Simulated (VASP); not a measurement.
# TlO (I4/mcm) in VASP: single point with HSE06

Aim: the single point of TlO with HSE06.

All numbers are computed with VASP 6.6.1; they aren't measurements. Logs are shortened: lines on timing, memory, paths and dates and some standing lists are left out, and cuts for length are marked.

## 1. The cell of the first run

The structure is tetragonal, space group I4/mcm (No. 140). The conventional cell has a = 7.045 Å, b = 7.045 Å, c = 6.149 Å, α = 90.00°, β = 90.00°, γ = 90.00°. Tl (site symmetry 422) has 8 O at 3.01 Å and 6 Tl at 3.07 to 3.52 Å within 4.0 Å. Within 3.1 Å of Tl (site symmetry -42m) lie 4 O at 2.35 Å and 2 Tl at 3.07 Å. Within 3.1 Å of O (site symmetry m2m) lie 6 Tl at 2.35 to 3.01 Å.

## 2. Single point, HSE06

The input, POSCAR:

```
TlO
1.0
   -3.5224000000      3.5224000000      3.0744140000
    3.5224000000     -3.5224000000      3.0744140000
    3.5224000000      3.5224000000     -3.0744140000
Tl O
4 4
Direct
    0.2500000000      0.2500000000      0.0000000000
    0.7500000000      0.7500000000      0.0000000000
    0.7500000000      0.2500000000      0.5000000000
    0.2500000000      0.7500000000      0.5000000000
    0.6790000000      0.1790000000      0.8580000000
    0.1790000000      0.3210000000      0.5000000000
    0.3210000000      0.8210000000      0.1420000000
    0.8210000000      0.6790000000      0.5000000000
```

The input, INCAR.step1:

```
PREC = Accurate
ENCUT = 520
EDIFF = 1E-5
ISMEAR = -1
SIGMA = 0.1
LREAL = F
LASPH = T
NELM = 120
ALGO = Normal
ISIF = 2
LWAVE = T
LCHARG = F
NBANDS = 48
GGA = PE
GGA_COMPAT = F
```

The input, INCAR.step2:

```
PREC = Accurate
ENCUT = 520
EDIFF = 1E-6
ISMEAR = -1
SIGMA = 0.1
LREAL = F
LASPH = T
NELM = 120
ALGO = Normal
ISIF = 2
LWAVE = F
LCHARG = F
GGA = PE
LHFCALC = T
HFSCREEN = 0.2079
PRECFOCK = Normal
NBANDS = 48
ISTART = 1
GGA_COMPAT = F
```

The input, KPOINTS:

```
regular mesh
0
Gamma
  2 2 2
```

Potentials or basis: VASP PAW PBE potentials, release 64 (Tl_d, O).

Command:

```console
> cat potpaw_PBE.64/Tl_d/POTCAR potpaw_PBE.64/O/POTCAR > POTCAR
> cp INCAR.step1 INCAR
> mpirun -np 1 vasp_std > vasp.out
> cp INCAR.step2 INCAR
> mpirun -np 1 vasp_std > vasp.out
```

OUTCAR:

```text
PREC = Accurate
   ENCUT = 520
   EDIFF = 1E-6
   ISMEAR = -1
   LREAL = F
   LASPH = T
   NELM = 120
   ISIF = 2
   GGA = PE
   LHFCALC = T
   HFSCREEN = 0.2079
   PRECFOCK = Normal
   ISTART = 1

 ion  position               nearest neighbor table
   1  0.250  0.250  0.000-   7 3.01   5 3.01   6 3.01   6 3.01   8 3.01   8 3.01   7 3.01   5 3.01
                             2 3.07   2 3.07   3 3.52   4 3.52   3 3.52   4 3.52
   2  0.750  0.750  0.000-   7 3.01   5 3.01   8 3.01   8 3.01   6 3.01   6 3.01   5 3.01   7 3.01
                             1 3.07   1 3.07   3 3.52   4 3.52   4 3.52   3 3.52
   3  0.750  0.250  0.500-   5 2.35   7 2.35   6 2.35   8 2.35   4 3.07   4 3.07   1 3.52   2 3.52
                             1 3.52   2 3.52
   4  0.250  0.750  0.500-   7 2.35   5 2.35   6 2.35   8 2.35   3 3.07   3 3.07   1 3.52   1 3.52
                             2 3.52   2 3.52
   5  0.679  0.179  0.858-   3 2.35   4 2.35   1 3.01   2 3.01   1 3.01   2 3.01
   6  0.179  0.321  0.500-   3 2.35   4 2.35   2 3.01   1 3.01   1 3.01   2 3.01
   7  0.321  0.821  0.142-   4 2.35   3 2.35   1 3.01   2 3.01   1 3.01   2 3.01
   8  0.821  0.679  0.500-   3 2.35   4 2.35   1 3.01   2 3.01   2 3.01   1 3.01

  LATTYP: Found a body centered tetragonal cell.
 ALAT       =     7.0448000000
 C/A-ratio  =     0.8728179650

  Lattice vectors:

 A1 = (  -3.5224000000,   3.5224000000,   3.0744140000)
 A2 = (   3.5224000000,  -3.5224000000,   3.0744140000)
 A3 = (   3.5224000000,   3.5224000000,  -3.0744140000)

Analysis of symmetry for initial positions (statically):
=====================================================================
 Subroutine PRICEL returns:
 Original cell was already a primitive cell.

 Routine SETGRP: Setting up the symmetry group for a
 body centered tetragonal supercell.

 Subroutine GETGRP returns: Found 16 space group operations
 (whereof  8 operations were pure point group operations)
 out of a pool of 16 trial point group operations.

The static configuration has the point symmetry C_4h.
 The point group associated with its full space group is D_4h.

Analysis of symmetry for dynamics (positions and initial velocities):
=====================================================================
 Subroutine PRICEL returns:
 Original cell was already a primitive cell.

 Routine SETGRP: Setting up the symmetry group for a
 body centered tetragonal supercell.

 Subroutine GETGRP returns: Found 16 space group operations
 (whereof  8 operations were pure point group operations)
 out of a pool of 16 trial point group operations.

The dynamic configuration has the point symmetry C_4h.
 The point group associated with its full space group is D_4h.

 Subroutine INISYM returns: Found 16 space group operations
 (whereof  8 operations are pure point group operations),
 and found     1 'primitive' translations

----------------------------------------------------------------------------------------

                                     Primitive cell

  volume of cell :     152.5807

  direct lattice vectors                    reciprocal lattice vectors
    -3.522400000  3.522400000  3.074414000     0.000000000  0.141948671  0.162632619
     3.522400000 -3.522400000  3.074414000     0.141948671  0.000000000  0.162632619
     3.522400000  3.522400000 -3.074414000     0.141948671  0.141948671  0.000000000

  length of vectors
     5.853770150  5.853770150  5.853770150     0.215867538  0.215867538  0.200745736

  position of ions in fractional coordinates (direct lattice)
     0.250000000  0.250000000  0.000000000
     0.750000000  0.750000000  0.000000000
     0.750000000  0.250000000  0.500000000
     0.250000000  0.750000000  0.500000000
     0.679000000  0.179000000  0.858000000
     0.179000000  0.321000000  0.500000000
     0.321000000  0.821000000  0.142000000
     0.821000000  0.679000000  0.500000000

  ion indices of the primitive-cell ions
   primitive index   ion index
                 1           1
                 2           2
                 3           3
                 4           4
                 5           5
                 6           6
                 7           7
                 8           8

----------------------------------------------------------------------------------------

 KPOINTS: regular mesh

Automatic generation of k-mesh.
 Grid dimensions read from file:
 generate k-points for:    2    2    2

 Generating k-lattice:

  Cartesian coordinates                     Fractional coordinates (reciprocal lattice)
     0.000000000  0.070974336  0.081316309     0.500000000  0.000000000  0.000000000
     0.070974336  0.000000000  0.081316309     0.000000000  0.500000000  0.000000000
     0.070974336  0.070974336  0.000000000     0.000000000  0.000000000  0.500000000

  Length of vectors
     0.107933769  0.107933769  0.100372868

  Shift w.r.t. Gamma in fractional coordinates (k-lattice)
     0.000000000  0.000000000  0.000000000

 Subroutine IBZKPT returns following result:
 ===========================================

 Found      4 irreducible k-points:

 Following reciprocal coordinates:
            Coordinates               Weight
  0.000000  0.000000  0.000000      1.000000
  0.500000  0.000000  0.000000      4.000000
  0.500000  0.500000  0.000000      2.000000
  0.500000  0.500000  0.500000      1.000000
   k-points           NKPTS =      4   k-points in BZ     NKDIM =      8   number of bands    NBANDS=     48
   number of dos      NEDOS =    301   number of ions     NIONS =      8
   total plane-waves  NPLWV = 110592
   dimension x,y,z NGX =    48 NGY =   48 NGZ =   48
   dimension x,y,z NGXF=    96 NGYF=   96 NGZF=   96
   ions per type =               4   4
   NGX,Y,Z   is equivalent  to a cutoff of  13.63, 13.63, 13.63 a.u.
   NGXF,Y,Z  is equivalent  to a cutoff of  27.26, 27.26, 27.26 a.u.
 SYSTEM =  unknown system
   PREC   = accura    normal or accurate (medium, high low for compatibility)
   ISTART =      1    job   : 0-new  1-cont  2-samecut
   ICHARG =      0    charge: 1-file 2-atom 10-const
   ISPIN  =      1    spin polarized calculation?
   LNONCOLLINEAR =      F non collinear calculations
   LSORBIT =      F    spin-orbit coupling
   LASPH  =      T    aspherical Exc in radial PAW
   ENCUT  =  520.0 eV  38.22 Ry    6.18 a.u.  10.88 10.88 10.88*2*pi/ulx,y,z
   NELM   =    120;   NELMIN=  2; NELMDL=  0     # of ELM steps
   EDIFF  = 0.1E-05   stopping-criterion for ELM
   LREAL  =      F    real-space projection
   EDIFFG = 0.1E-04   stopping-criterion for IOM
   NSW    =      0    number of steps for IOM
   IBRION =     -1    ionic relax: 0-MD 1-quasi-New 2-CG
   NFREE  =      0    steps in history (QN), initial steepest desc. (CG)
   ISIF   =      2    stress and relaxation
   ISYM   =      3    0-nonsym 1-usesym 2-fastsym
   POTIM  = 0.5000    time-step for ionic-motion
   TEBEG  =    0.0;   TEEND  =   0.0 temperature during run
   PSTRESS=    0.0 pullay stress
   NELECT =      76.0000    total number of electrons
   NUPDOWN=      -1.0000    fix difference up-down
   EMIN   =  10.00;   EMAX   =-10.00  energy-range for DOS
   EFERMI =   0.00;   METHOD = LEGACY
   ISMEAR =    -1;   SIGMA  =   0.10  broadening in eV -4-tet -1-fermi 0-gaus
   EFERMI_NEDOS =   21; number of points for ismear=-14 and -15
   IALGO  =     38    algorithm
   IMIX   =      1    mixing-type and parameters
     AMIX     =   0.40;   BMIX     =  1.00
     AMIX_MAG =   1.60;   BMIX_MAG =  1.00
  volume/ion in A,a.u.               =      19.07       128.71
  Fermi-wavevector in a.u.,A,eV,Ry     =   1.297715  2.452327 22.913100  1.684065
  Thomas-Fermi vector in A             =   2.429090
   LORBIT       =      0    0 simple, 1 ext, 2 COOP (PROOUT), +10 PAW based schemes
   GGA     = PE    functional components
   LHFCALC =     T    Hartree Fock is set to
   PRECFOCK=normal    Normal, Fast or Accurate (Low or Medium for compatibility)
   ENCUT4O =  -1.0   cutoff for four orbital integrals eV
   NKREDX  =     1    reduce k-point grid by
   NKREDY  =     1    reduce k-point grid by
   NKREDZ  =     1    reduce k-point grid by
   AEXX    =    0.2500 exact exchange contribution
   HFSCREEN=    0.2079 screening length (either q_TF or 0.3 A-1)
   HFSCREENC=   0.2079 screening length for correlation (either q_TF or 0.3 A-1)
   ENCUTFOCK=  -1.0 apply spherical cutoff to Coloumb kernel
   IVDW    =     0    specifies the selected vdW correction
   LEPSILON=     F    determine dielectric tensor
   LRPA    =     F    only Hartree local field effects (RPA)
 non-spin polarized calculation
  energy-cutoff  :      520.00
  volume of cell :      152.58
 maximum number of plane-waves:      4143
 NGX is ok and might be reduce to    48
  NGX = 36; NGY = 36; NGZ = 36

 number of electron      76.0000000 magnetization

 Free energy of the ion-electron system (eV)
  ---------------------------------------------------
  ext. energy  EPLUGINS =         0.00000000
  ---------------------------------------------------
  free energy    TOTEN  =       -39.38205674 eV

  energy without entropy =      -39.38026520  energy(sigma->0) =      -39.38116097

 E-fermi :   3.8809     XC(G=0):  -8.2960

 val. band max:        3.3516659619   @ k =   0.5000   0.5000   0.5000
 cond. band min:       4.4788942038   @ k =   0.5000   0.5000   0.0000
 fundamental gap:      1.1272282419
 Fermi energy:         3.8809148845

 k-point     1 :       0.0000    0.0000    0.0000
  band No.  band energies     occupation
      1     -15.4139      2.00000
      2     -15.0416      2.00000
      3     -15.0168      2.00000
      4     -15.0168      2.00000
      5      -9.2627      2.00000
      6      -8.7145      2.00000
[... 40 lines left out ...]
     47      11.5741      0.00000
     48      11.5741      0.00000

 k-point     2 :       0.5000    0.0000    0.0000
  band No.  band energies     occupation
      1     -15.1534      2.00000
      2     -15.1534      2.00000
      3     -15.0465      2.00000
      4     -15.0465      2.00000
      5      -8.6964      2.00000
      6      -8.6964      2.00000
[... 40 lines left out ...]
     47      11.1542      0.00000
     48      11.1542      0.00000

 k-point     3 :       0.5000    0.5000    0.0000
  band No.  band energies     occupation
      1     -15.2543      2.00000
      2     -15.1361      2.00000
      3     -15.0112      2.00000
      4     -15.0090      2.00000
      5      -9.2380      2.00000
      6      -8.6645      2.00000
[... 40 lines left out ...]
     47      10.3504      0.00000
     48      11.3202      0.00000

 k-point     4 :       0.5000    0.5000    0.5000
  band No.  band energies     occupation
      1     -15.1129      2.00000
      2     -15.1129      2.00000
      3     -15.0773      2.00000
      4     -15.0272      2.00000
      5      -9.2351      2.00000
      6      -8.7012      2.00000
[... 40 lines left out ...]
     47      12.9706      0.00000
     48      12.9706      0.00000

------------------------ aborting loop because EDIFF is reached ----------------------------------------

  FORCE on cell =-STRESS in cart. coord.  units (eV):
  Direction    XX          YY          ZZ          XY          YZ          ZX
  --------------------------------------------------------------------------------------
  -------------------------------------------------------------------------------------
  Total       -8.2762250     -8.2762250     -3.2362545      0.0000000      0.0000000      0.0000000
  in kB      -86.9046841    -86.9046841    -33.9823622      0.0000000      0.0000000      0.0000000
  external PRESSURE =     -69.2639101 kB  Pullay stress =       0.0000000 kB

 VOLUME and BASIS-vectors are now :
 -----------------------------------------------------------------------------
  energy-cutoff  :      520.00
  volume of cell :      152.58
      direct lattice vectors                 reciprocal lattice vectors
    -3.522400000  3.522400000  3.074414000     0.000000000  0.141948671  0.162632619
     3.522400000 -3.522400000  3.074414000     0.141948671  0.000000000  0.162632619
     3.522400000  3.522400000 -3.074414000     0.141948671  0.141948671  0.000000000

 POSITION                                       TOTAL-FORCE (eV/Angst)
 -----------------------------------------------------------------------------------
      0.00000      0.00000      1.53721         0.000000     -0.000000     -0.000000
      0.00000      0.00000      4.61162         0.000000      0.000000     -0.000000
      0.00000      3.52240      1.53721         0.000000     -0.000000     -0.000000
      3.52240      0.00000      1.53721         0.000000     -0.000000     -0.000000
      1.26102      4.78342      0.00000        -1.664379     -1.664379      0.000000
      2.26138      1.26102      0.00000         1.664379     -1.664379     -0.000000
      2.26138     -1.26102      3.07441         1.664379      1.664379     -0.000000
      1.26102      2.26138      3.07441        -1.664379      1.664379     -0.000000
 -----------------------------------------------------------------------------------
    total drift:                               -0.000001      0.000001      0.000001

  FREE ENERGIE OF THE ION-ELECTRON SYSTEM (eV)
  ---------------------------------------------------
  free  energy   TOTEN  =       -39.3820567397 eV

  energy  without entropy=      -39.3802652047  energy(sigma->0) =      -39.38116097
```

Run time: 23 min. Hardware: 1 thread of Intel Xeon Platinum 8375C at 2.90GHz (Ice Lake), shared host; peak memory 0.51 GiB.

Results:

```yaml
Free_energy: -39.3821 eV
Pressure: -6.9 GPa
Largest_force: 2.354 eV/Å
Band_gap_on_the_k_mesh: 1.13 eV (least direct gap 1.53 eV)
```

Forces on the atoms (eV/Å):
```
Tl   0.000  0.000  0.000
Tl   0.000  0.000  0.000
Tl   0.000  0.000  0.000
Tl   0.000  0.000  0.000
O   -1.664 -1.664  0.000
O    1.664 -1.664  0.000
O    1.664  1.664  0.000
O   -1.664  1.664  0.000
```

Levels at points of the mesh, in eV from the valence-band top:
| k point | band 36 | band 37 | band 38 | band 39 | band 40 | band 41 |
| --- | --- | --- | --- | --- | --- | --- |
| (0.00, 0.00, 0.00) | -1.54 | -1.54 | -1.52 | 1.37 | 2.54 | 4.08 |
| (0.50, 0.00, 0.00) | -1.69 | -0.91 | -0.91 | 1.93 | 1.93 | 5.12 |
| (0.50, 0.50, 0.00) | -1.59 | -0.64 | -0.40 | 1.13 | 2.76 | 3.22 |
| (0.50, 0.50, 0.50) | -1.68 | -0.45 | 0.00 | 2.01 | 2.48 | 3.04 |

Caveat: the k points lie up to 0.68 Å⁻¹ apart; the PAW data sets were made with another functional, which shifts forces and pressure a little; spin-orbit coupling is left out, which moves the levels of the heavy elements. A k mesh can miss the band edges.
